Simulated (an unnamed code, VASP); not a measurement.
**Mo (110): VASP beside the unnamed code**

One calculation is typed for both programs; each brings its own data sets. How far apart do they land? The cell is taken from a series of runs on this material, whose earlier steps may have relaxed, scaled, displaced or heated it; both programs get it as it stands.

Program: the unnamed code. Level of theory: plane waves, with VASP 6.6.1 beside it; PBE. Results are calculated unless marked as measured.

## 1. The starting structure

The cell holds 7 atoms: 7 Mo. Cell: a = 2.728 Å, b = 2.728 Å, c = 39.364 Å, α = 90.0°, β = 90.0°, γ = 70.5°. Vacuum lies along c.

## 2. The unnamed code: single point, PBE, pair 1

The unnamed code runs on its default PAW (the set named soft_2) files.

A single point takes one fixed geometry, so differences don't come from the geometry; what else differs is listed under the comparison.

Input file input.yaml:

```yaml
crystal:
  lattice:
    - [2.2273863607, -1.575, 0.0]
    - [2.2273863607, 1.575, 0.0]
    - [0.0, 0.0, 39.3643181644]
  atoms:
    - { symbol: Mo, position: [0.0, 0.0, 0.3302483215] }
    - { symbol: Mo, position: [0.5, 0.5, 0.3868322143] }
    - { symbol: Mo, position: [0.0, 0.0, 0.4434161072] }
    - { symbol: Mo, position: [0.5, 0.5, 0.5] }
    - { symbol: Mo, position: [0.0, 0.0, 0.5565838928] }
    - { symbol: Mo, position: [0.5, 0.5, 0.6131677857] }
    - { symbol: Mo, position: [0.0, 0.0, 0.6697516785] }
kpoints:
  mp_grid: { grid: [16, 16, 1] }
hamiltonian:
  xc: pbe
scf:
  occupations: { method: fermi_dirac, width: 0.1 }
  convergence: { dr2_threshold: 1.0e-09 }
efield:
  axis: 3
  dipole_correction: true
  ramp_position: 0.97
  ramp_width: 0.06
output:
  write_potential: true
  write_density: true
  volumetric_format: npy
```

Launch:

```sh
> dft run input.yaml --threads 2 --pin off --max-ram 3072MiB --backend cpu --events-out ev --progress --plain --runs-dir out
```

Numbers of over 12 decimals in the logs are rounded to 6 here.

Output:

```text
Engine: dft, aarch64-unknown-linux-gnu
Pseudopotentials: kind: paw
Pseudopotential: Mo, paw, valence charge 14, recommended cutoff 420 eV (normal), Mo.paw
Functional definition: PBE
  parameter kappa = 0.804
  parameter beta = 0.066725
  exchange = pbe_x(kappa = kappa, mu = beta*pi^2/3)
  correlation = pbe_c(beta = beta)
Crystal: 7 atoms, lattice volume = 276.191 Å³
Basis set: ecut = 420 eV, 5489 PW (Γ)
Bands: 59, of which v1, the nominal top of the filled ones, is band 49 counted from 1 (48 counted from 0)
Symmetry: 4 space group operations
k-points: 73 of 256
Non-local potential: Mo, projectors of the file, l = 0: 3, l = 1: 2, l = 2: 2, l = 3: 1
PAW form: soft (Blöchl's): semilocal exchange-correlation on the pseudo side does not see the compensation charge
PAW one-centre angular grid: Mo, 590 points (default); XC on 64 Gauss nodes
Initial density: superposition of atomic densities (neutral atoms: chi_scale 0, normalization atom), corrected by the library's trained network
Initial wavefunctions: pseudopotential atomic-orbital guess
Functional: x = pbe(κ = 0.804, μ = 0.219515), c = pbe(β = 0.066725)
SCF iter   1: F=—  HF=-34689.739551 eV  |F-HF|=—  |Δ(HF+E_count)|=         —  Δρ=3.33e-3  dr2=2.11e-1  ethr=1.77e-3  p=0.000 e·Å  D=3.10e-13 V/Å  ΔV_dip=-0.00 eV  dr2_dipole=1.33e-8  V_vac-E_F(+/−)=4.86/4.86 eV  ⟨swp⟩=8.8  Hψ=45100  notcnv=0  defer=49
efield: sawtooth ramp at fractional position 0.9700 (set: `efield.ramp_position`, or a place that a band, a saddle search or an elastic batch's reference lends), width 0.0600; the density the first Hamiltonian is built on has a dipole p = 0.000 e·Å; the dipole correction subtracts the counter field D = 3.10e-13 V/Å, which shifts the + side's vacuum level by -0.00 eV against the − side's; the planar-averaged density in the ramp window peaks in size at 3.8e-7 e/Å³
automatic band count: the SCF goes on with 69 bands, as 59 were too few: the levels above may hold too much charge
preconditioner: auto → LDOS  [metal: Δε(μ)=0.005 eV  Ē_g=5.257 eV  σ=0.100 eV  W_gap=0.01  n_scr=28 (ndim 8)  ℏωp=14.5 eV  f_vac=0.560  D(μ)=5.38/eV (n_scr^D=22)  β→1.0]
SCF iter   2: F=—  HF=-34689.735695 eV  |F-HF|=—  |Δ(HF+E_count)|=   3.86e-3  Δρ=1.51e-3  dr2=2.39e-2  ethr=2.15e-4  p=-0.000 e·Å  D=-4.97e-6 V/Å  ΔV_dip=0.00 eV  dr2_dipole=5.06e-8  V_vac-E_F(+/−)=4.68/4.68 eV  ⟨swp⟩=1.7  Hψ=6707  notcnv=0  defer=72
SCF iter   3: F=—  HF=-34689.733316 eV  |F-HF|=—  |Δ(HF+E_count)|=   2.38e-3  Δρ=3.70e-4  dr2=1.54e-3  ethr=2.44e-5  p=-0.000 e·Å  D=-1.88e-6 V/Å  ΔV_dip=0.00 eV  dr2_dipole=7.61e-10  V_vac-E_F(+/−)=4.69/4.69 eV  ⟨swp⟩=2.0  Hψ=6377  notcnv=0  defer=72
SCF iter   4: F=—  HF=-34689.733160 eV  |F-HF|=—  |Δ(HF+E_count)|=   1.56e-4  Δρ=1.05e-4  dr2=7.29e-5  ethr=1.57e-6  p=-0.000 e·Å  D=-1.24e-6 V/Å  ΔV_dip=0.00 eV  dr2_dipole=5.04e-11  V_vac-E_F(+/−)=4.67/4.67 eV  ⟨swp⟩=2.8  Hψ=7204  notcnv=0  defer=72
SCF iter   5: F=—  HF=-34689.733152 eV  |F-HF|=—  |Δ(HF+E_count)|=   7.43e-6  Δρ=3.63e-5  dr2=1.14e-5  ethr=7.44e-8  p=-0.000 e·Å  D=-7.10e-7 V/Å  ΔV_dip=0.00 eV  dr2_dipole=6.85e-11  V_vac-E_F(+/−)=4.67/4.67 eV  ⟨swp⟩=3.0  Hψ=7654  notcnv=0  defer=72
SCF iter   6: F=—  HF=-34689.733157 eV  |F-HF|=—  |Δ(HF+E_count)|=   4.83e-6  Δρ=1.80e-5  dr2=2.51e-6  ethr=1.16e-8  p=-0.000 e·Å  D=-2.93e-7 V/Å  ΔV_dip=0.00 eV  dr2_dipole=1.04e-11  V_vac-E_F(+/−)=4.66/4.66 eV  ⟨swp⟩=2.1  Hψ=6624  notcnv=0  defer=72
SCF iter   7: F=—  HF=-34689.733309 eV  |F-HF|=—  |Δ(HF+E_count)|=   1.52e-4  Δρ=4.46e-6  dr2=1.97e-7  ethr=2.56e-9  p=-0.000 e·Å  D=-1.06e-7 V/Å  ΔV_dip=0.00 eV  dr2_dipole=1.15e-11  V_vac-E_F(+/−)=4.66/4.66 eV  ⟨swp⟩=2.1  Hψ=6700  notcnv=0  defer=70
SCF iter   8: F=—  HF=-34689.733309 eV  |F-HF|=—  |Δ(HF+E_count)|=   6.34e-8  Δρ=1.62e-6  dr2=1.25e-8  ethr=2.01e-10  p=-0.000 e·Å  D=-3.63e-8 V/Å  ΔV_dip=0.00 eV  dr2_dipole=5.33e-16  V_vac-E_F(+/−)=4.66/4.66 eV  ⟨swp⟩=2.6  Hψ=7652  notcnv=0  defer=70
SCF iter   9: F=—  HF=-34689.733309 eV  |F-HF|=—  |Δ(HF+E_count)|=   7.94e-9  Δρ=5.05e-7  dr2=1.51e-9  ethr=1.28e-11  p=-0.000 e·Å  D=-1.31e-8 V/Å  ΔV_dip=0.00 eV  dr2_dipole=8.36e-12  V_vac-E_F(+/−)=4.66/4.66 eV  ⟨swp⟩=2.8  Hψ=8775  notcnv=0  defer=70
SCF iter  10: F=-34689.733309 eV  HF=-34689.733309 eV  |F-HF|=1.09e-10  |Δ(HF+E_count)|=  9.82e-10  Δρ=2.06e-7  dr2=2.02e-10  ethr=1.02e-12  p=-0.000 e·Å  D=-5.90e-9 V/Å  ΔV_dip=0.00 eV  dr2_dipole=9.26e-17  V_vac-E_F(+/−)=4.66/4.66 eV  ⟨swp⟩=9.6  Hψ=13807  notcnv=0
SCF 1 converged in 10 iterations: F = -34689.733309 eV  dr2 = 2.02e-10
  greatest PAW one-centre occupation: 0.998 electrons in one spin orbital (limit 2), on the Mo atom at site 6 (counted from 0), in its partial waves of l = 0
WARN: The output density's exchange-correlation potential varies sharply where the density is thin. Do not read a vacuum level from v_tot or v_xc, or from such a field of the output density. On a cell that repeats whose density bears no net charge and no dipole along the vacuum's axis use v_es (v_loc + v_h of the components); under efield.dipole_correction with no amplitude use v_es + v_field, which holds any externa [...]
SCF converged after 10 iterations
Free energy (F): -34689.733309 eV
Harris-Foulkes:  -34689.733309 eV  (|F-HF|=1.09e-10)
Internal energy: -34689.553800 eV  (E = F + TS)
E sigma→0 (E₀):  -34689.643554 eV
Entropy (-TS):   -0.179509 eV (-25.644 meV/atom)
Fermi energy:    5.604727 eV
Dipole field:    D = -0.000000 V/Å  (p = -0.000000 e·Å, saw-weighted, corrected)
Work function:   Φ+ = 4.6599 eV   Φ− = 4.6599 eV
Levels:          The Fermi level and band energies are counted from a zero that moves with the ramp; work functions are not
--- Per-component energies (eV) ---
  E_band       = -1894.454360
  E_kinetic    = 3080.718331
  E_local      = -304293.963644  (includes V_loc(G=0)·N_el)
  E_nonlocal   = 1000.670447
  E_hartree    = 150462.121886
  E_xc         = -1281.014705
  E_vxc        = -1598.402194  (∫ρ·V_xc dr)
  E_paw        = -22408.879539  (= ΣΔE_a)
  E_vpaw       = -1007.721932  (= ΣTr[D̂ρ^β])
  E_aug_tail   = 0.000295  (compensation charges beyond the density's cutoff)
  E_efield     = 0.000000  (sawtooth field / dipole correction)
  E_vefield    = 0.000000  (∫n·V_field dr)
  E_ewald      = 138750.793131
  E_smearing   = -0.179509  (= −TS)
  E_closure    = 0.000000  (closes the sum)
  Σ components = -34689.733309   (vs F -34689.733309, Δ=0.00e0)
--- Band table (eV; the first three rows and the last of 73) ---
  k-point 0: bands = [... 45 lower, 4.2366, 4.4192, 4.5582, 4.9459, 5.4283, 5.7966, 6.2782, 6.7250, ... 16 higher]
  k-point 1: bands = [... 45 lower, 4.2935, 4.3999, 4.5266, 5.0922, 5.2019, 5.9584, 5.9732, 6.4437, ... 16 higher]
  k-point 2: bands = [... 45 lower, 4.0516, 4.5863, 4.6522, 4.9113, 5.2488, 5.5872, 5.6550, 6.3530, ... 16 higher]
  k-point 72: bands = [... 45 lower, 5.9879, 6.0647, 6.4519, 6.5356, 6.7252, 6.8981, 7.1033, 7.8673, ... 16 higher]
```

Wall time 3.5 min (2 threads of Arm Neoverse N1, shared host).

## 3. VASP: single point, PBE, pair 1

The same cell, functional, mesh and smearing now go to VASP, with its own data sets.

Lines of VASP's logs that name or quote its potential files are left out.

Input file INCAR:

```
SYSTEM = Mo
PREC = Accurate
ENCUT = 400
EDIFF = 1E-06
NELM = 120
ISMEAR = -1
SIGMA = 0.1
LREAL = .FALSE.
ALGO = Normal
GGA = PE
NBANDS = 60
LASPH = .TRUE.
LORBIT = 11
LWAVE = .FALSE.
LCHARG = .FALSE.
ISIF = 2
LDIPOL = .TRUE.
IDIPOL = 3
DIPOL = 0.5 0.5 0.5
LVHAR = .TRUE.
GGA_COMPAT = .FALSE.
NELMDL = -8
KPAR = 2
```

Input file POSCAR:

```
Mo
1.0
    2.2273863607     -1.5750000000      0.0000000000
    2.2273863607      1.5750000000      0.0000000000
    0.0000000000      0.0000000000     39.3643181644
Mo
7
Direct
    0.0000000000      0.0000000000      0.3302483215
    0.5000000000      0.5000000000      0.3868322143
    0.0000000000      0.0000000000      0.4434161072
    0.5000000000      0.5000000000      0.5000000000
    0.0000000000      0.0000000000      0.5565838928
    0.5000000000      0.5000000000      0.6131677857
    0.0000000000      0.0000000000      0.6697516785
```

Input file KPOINTS:

```
Automatic mesh
0
Gamma
16 16 1
0 0 0
```

The projector-augmented-wave data sets are Mo_sv (PBE family, release 64).

Launch:

```sh
> mpirun -np 2 vasp_std
```

Output:

```text
[banner, memory and clock lines left out]
running    2 mpi-ranks, on    1 nodes
 distrk:  each k-point on    1 cores,    2 groups
 distr:  one band on    1 cores,    1 groups

 POSCAR found type information on POSCAR Mo
 POSCAR found :  1 types and       7 ions
 LDA part: xc-table for (Slater+PW92), standard interpolation
 POSCAR, INCAR and KPOINTS ok, starting setup
 FFT: planning ... GRIDC
 FFT: planning ... GRID_SOFT
 FFT: planning ... GRID
 WAVECAR not read
 entering main loop
       N       E                     dE             d eps       ncg     rms          rms(c)
DAV:   1     0.915463417186E+03    0.91546E+03   -0.58175E+04 11872   0.124E+03
DAV:   2    -0.457564063567E+02   -0.96122E+03   -0.93345E+03  9944   0.423E+02
DAV:   3    -0.783814649710E+02   -0.32625E+02   -0.31409E+02 11732   0.662E+01
DAV:   4    -0.794874618835E+02   -0.11060E+01   -0.10768E+01 11528   0.943E+00
DAV:   5    -0.795352707294E+02   -0.47809E-01   -0.47011E-01 11892   0.155E+00
DAV:   6    -0.795378186131E+02   -0.25479E-02   -0.25018E-02 11680   0.266E-01
DAV:   7    -0.795379981077E+02   -0.17949E-03   -0.17778E-03 10828   0.547E-02
DAV:   8    -0.795380211376E+02   -0.23030E-04   -0.22821E-04  9456   0.117E-02    0.361E+01
DAV:   9    -0.917928418910E+02   -0.12255E+02   -0.77787E+01 12320   0.387E+01    0.277E+01
DAV:  10    -0.185598744934E+03   -0.93806E+02   -0.13027E+03 12800   0.739E+01    0.597E+01
DAV:  11    -0.127708929634E+03    0.57890E+02   -0.14079E+02  9840   0.367E+01    0.311E+01
DAV:  12    -0.761003691696E+02    0.51609E+02   -0.95573E+01 12300   0.254E+01    0.120E+01
DAV:  13    -0.743360644002E+02    0.17643E+01   -0.37114E+01 11060   0.148E+01    0.659E+00
DAV:  14    -0.748041609744E+02   -0.46810E+00   -0.47670E+00 11264   0.651E+00    0.689E+00
[...]
DAV:  28    -0.741486425714E+02   -0.44053E-04   -0.16015E-05  9116   0.204E-02    0.110E-02
DAV:  29    -0.741486623469E+02   -0.19775E-04   -0.85548E-06  8836   0.124E-02    0.142E-02
DAV:  30    -0.741486747196E+02   -0.12373E-04   -0.24037E-06  7312   0.107E-02    0.860E-03
DAV:  31    -0.741486874854E+02   -0.12766E-04   -0.26603E-06  8276   0.811E-03    0.424E-03
DAV:  32    -0.741486930830E+02   -0.55975E-05   -0.44826E-07  5500   0.296E-03    0.151E-03
DAV:  33    -0.741486967459E+02   -0.36629E-05   -0.21516E-07  5384   0.199E-03    0.555E-04
DAV:  34    -0.741486993193E+02   -0.25734E-05   -0.16588E-07  5504   0.126E-03    0.128E-03
DAV:  35    -0.741487000794E+02   -0.76013E-06   -0.39440E-08  5232   0.722E-04
   1 F= -.74148700E+02 E0= -.74058890E+02  d E =-.179621E+00
```

From OUTCAR (step 3):

```text
ion  position               nearest neighbor table
   1  0.000  0.000  0.330-   2 2.73   2 2.73   2 3.15   2 3.15
   2  0.500  0.500  0.387-   1 2.73   1 2.73   3 2.73   3 2.73   1 3.15   1 3.15   3 3.15   3 3.15

  LATTYP: Found a base centered orthorhombic cell.
 ALAT       =     3.1500000000
 B/A-ratio  =     1.4142135623
 C/A-ratio  =    12.4966089411

 Subroutine GETGRP returns: Found  8 space group operations
 (whereof  8 operations were pure point group operations)

The static configuration has the point symmetry D_2h.

 Found     73 irreducible k-points:

   k-points           NKPTS =     73   k-points in BZ     NKDIM =     73   number of bands    NBANDS=     60

   dimension x,y,z NGX =    18 NGY =   18 NGZ =  270
   dimension x,y,z NGXF=    36 NGYF=   36 NGZF=  540

   ENCUT  =  400.0 eV  29.40 Ry    5.42 a.u.   4.45  4.45 64.19*2*pi/ulx,y,z

   NELECT =      98.0000    total number of electrons

 k-points in reciprocal lattice and weights: Automatic mesh
   0.00000000  0.00000000  0.00000000       0.004
   0.06250000  0.00000000  0.00000000       0.016
   0.12500000  0.00000000  0.00000000       0.016
   0.18750000 -0.00000000  0.00000000       0.016
   0.25000000  0.00000000  0.00000000       0.016
   0.31250000  0.00000000  0.00000000       0.016
   0.37500000 -0.00000000  0.00000000       0.016
   0.43750000  0.00000000  0.00000000       0.016
   0.50000000  0.00000000  0.00000000       0.008
[...]
-0.43750000  0.43750000  0.00000000       0.008
   0.50000000  0.50000000  0.00000000       0.004

 dipolmoment           0.000000      0.000000      0.000000 electrons x Angstroem

 average (electrostatic) potential at core
       1 -79.4395       2 -79.6126       3 -79.5404       4 -79.5542       5 -79.5404
       6 -79.6126       7 -79.4395

 E-fermi :   2.2332

 k-point     1 :       0.0000    0.0000    0.0000
  band No.  band energies     occupation
    ...
     46       0.8647      2.00000
     47       1.0474      1.99999
     48       1.1856      1.99994
     49       1.5740      1.99726
     50       2.0583      1.70360
     51       2.4245      0.25733
     52       2.9097      0.00231
     53       3.3550      0.00003
     54       3.3976      0.00002
     55       3.5051      0.00001
    ...

 k-point     2 :       0.0625    0.0000    0.0000
  band No.  band energies     occupation
    ...
     46       0.9221      2.00000
     47       1.0269      1.99999
     48       1.1548      1.99996
     49       1.7202      1.98824
     50       1.8314      1.96468
     51       2.5866      0.05676
     52       2.6042      0.04779
     53       3.0763      0.00044
     54       3.2429      0.00008
     55       3.3037      0.00004
    ...

 k-point     3 :       0.1250    0.0000    0.0000
  band No.  band energies     occupation
    ...
     48       1.2806      1.99985
     49       1.5394      1.99806
     50       1.8784      1.94407
     51       2.2157      1.08746
     52       2.2869      0.73802
     53       2.9816      0.00112
     54       3.1023      0.00034
     55       3.1551      0.00020
     56       3.3581      0.00003
     57       3.4055      0.00002
    ...

  Total       -3.3047918     -2.7888049     -1.5556321     -0.0000000      0.0000000      0.0000000
  in kB      -19.1710474    -16.1778153     -9.0241983     -0.0000000      0.0000000      0.0000000
  external PRESSURE =     -14.7910203 kB  Pullay stress =       0.0000000 kB

  energy-cutoff  :      400.00
  volume of cell :      276.19
      direct lattice vectors                 reciprocal lattice vectors
     2.227386361 -1.575000000  0.000000000     0.224478343 -0.317460317  0.000000000
     2.227386361  1.575000000  0.000000000     0.224478343  0.317460317  0.000000000
     0.000000000  0.000000000 39.364318164     0.000000000  0.000000000  0.025403717

 POSITION                                       TOTAL-FORCE (eV/Angst)
 -----------------------------------------------------------------------------------
      0.00000      0.00000     13.00000        -0.000000      0.000000      0.488367
      2.22739      0.00000     15.22739        -0.000000      0.000000     -0.627551
      0.00000      0.00000     17.45477         0.000000      0.000000     -0.020224
      2.22739      0.00000     19.68216         0.000000     -0.000000      0.000000
      0.00000      0.00000     21.90955         0.000000      0.000000      0.020224
      2.22739      0.00000     24.13693        -0.000000      0.000000      0.627551
      0.00000      0.00000     26.36432        -0.000000      0.000000     -0.488367
 -----------------------------------------------------------------------------------
    total drift:                                0.000000      0.000000      0.000000

  FREE ENERGIE OF THE ION-ELECTRON SYSTEM (eV)
  ---------------------------------------------------
  free  energy   TOTEN  =       -74.1487000794 eV

  energy  without entropy=      -73.9690795350  energy(sigma->0) =      -74.05888981

 vacuum level on the upper side and lower side of the slab         6.891         6.891

 total charge
# of ion       s       p       d       tot
------------------------------------------
    1        2.371   6.128   3.887  12.385
    2        2.380   6.203   3.911  12.494
    3        2.381   6.206   3.916  12.503
    4        2.382   6.210   3.904  12.496
    5        2.381   6.206   3.916  12.503
    6        2.380   6.203   3.911  12.494
    7        2.371   6.128   3.887  12.385
--------------------------------------------------
tot         16.645  43.285  27.330  87.259

[... 3 further parts left out ...]
```

## 4. Side by side

Known differences besides the potentials themselves: the cutoff is 420 eV in the unnamed code and 400 eV in VASP. Total energies have different zeros and are not compared.

Both answers:

```tsv
quantity	unnamed code	VASP	difference
work function, lower of the two faces (eV)	4.66	4.66	0.00
work function, higher of the two faces (eV)	4.66	4.66	0.00
```

Where the cell holds vacuum, a pressure given here is an average over it and none of the material.

[end of part 1 of 2]

[Lines on the potential files, build, host, timing and source positions are cut from VASP's logs without a mark.]

[Logs are printed without paths, hosts, clocks, repeated set-up lines and the standing remarks that a program may print on its own settings, such as how far it seeks lower states.]

[Hosts, paths, dates, database ids (printed as entryN), source tags and the programs' standing remarks are cut or masked in the printed files.]

[VASP runs that did not converge can be left out without a line of their own.]
